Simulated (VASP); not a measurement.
A cell of ZnS (zinc blende) near equilibrium:

```
CELL_PARAMETERS angstrom
      0.00000     2.72052     2.72052
      2.72052     0.00000     2.72052
      2.72052     2.72052     0.00000
ATOMIC_POSITIONS crystal
  Zn 0.00000 0.00000 0.00000
  S  0.25000 0.25000 0.25000
```

Calculation: PBE GGA, VASP's PBE PAW potentials (set 64) (plane waves; VASP).

| run | ΔE (meV/atom) | σxx | σyy | σzz | largest shear component, with its sign (GPa) | gap (eV) |
|---|---|---|---|---|---|---|
| as it is | 0.0 | 0.22 | 0.22 | 0.22 | 0.00 | 2.02 |
| after one change | 4.4 | -1.32 | -2.61 | -1.32 | 0.00 | 1.86 |
Stress is in GPa, positive when the cell is compressed; gaps are those on the k-mesh, and 0.00 means metallic.

**Question.** What was changed between the two runs?
A) uniaxial strain of +1.5 % along x
B) uniaxial strain of +3.0 % along y
C) biaxial strain of +2.0 % in the yz plane
D) uniaxial strain of -3.0 % along z

**Answer.** B, uniaxial strain of +3.0 % along y

The compound is ZnS in the zinc blende structure.
